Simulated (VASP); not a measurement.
```
HgPd
1.0
    3.06139     0.00000     0.00000
    0.00000     3.06139     0.00000
    0.00000     0.00000     3.77477
Hg Pd
1 1
Direct
  0.00000   0.00000   0.00000
  0.50000   0.50000   0.50000
```

These are PBE GGA, VASP's PBE PAW potentials (set 64) (plane waves; VASP 6.6.1) values and carry that method's errors. Numerical set-up: 400 eV cut-off, KSPACING 0.5 per Å, first-order Methfessel-Paxton smearing of 0.10 eV, potentials Hg Pd.

**Question.** What does the run give for the energy per atom (σ→0), pressure?

**Answer.** 
The energy per atom (σ→0) is -2.866 eV/atom and the pressure is 2.43 GPa.

Total energies compare only between runs with the same potentials, cut-off and functional.

The structure comes from a computed database's HgPd entry (P4/mmm); how it stands against other phases isn't given here. The cell was not relaxed at this level. The run is one of a series of settings (KGAMMA = .TRUE., KSPACING = 0.5, KPOINTS file removed against the base run), some of them coarse on purpose.
